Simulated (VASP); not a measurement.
Input:

```yaml
crystal:
  lattice:
    - [0.00000, 2.26826, 2.26826]
    - [2.26826, 0.00000, 2.26826]
    - [2.26826, 2.26826, 0.00000]
  atoms:
    - { symbol: Ga, position: [0.00000, 0.00000, 0.00000] }
    - { symbol: N, position: [0.25000, 0.25000, 0.25000] }
```

Method: RPBE GGA, VASP's PBE PAW potentials (set 64) (plane waves; VASP). Numerical set-up: 520 eV cut-off, 10×10×10 Γ-centred mesh, Gaussian smearing of 0.050 eV, potentials Ga_d N.

### Question
The job: GaN (zinc blende), 2 atoms, RPBE, static run, 520 eV, 10×10×10 Γ-centred mesh. Roughly how much core time does it take on a busy server core?

### Answer
About 6 core-seconds (one run on a shared machine, a rough figure). It had 47 irreducible k-points, 13 bands, up to 637 plane waves and 14 electronic steps.

The compound is GaN in the zinc blende structure, a metastable form; wurtzite is the usual one. This cell is one point of a volume scan, at 0.97 of the reference volume.
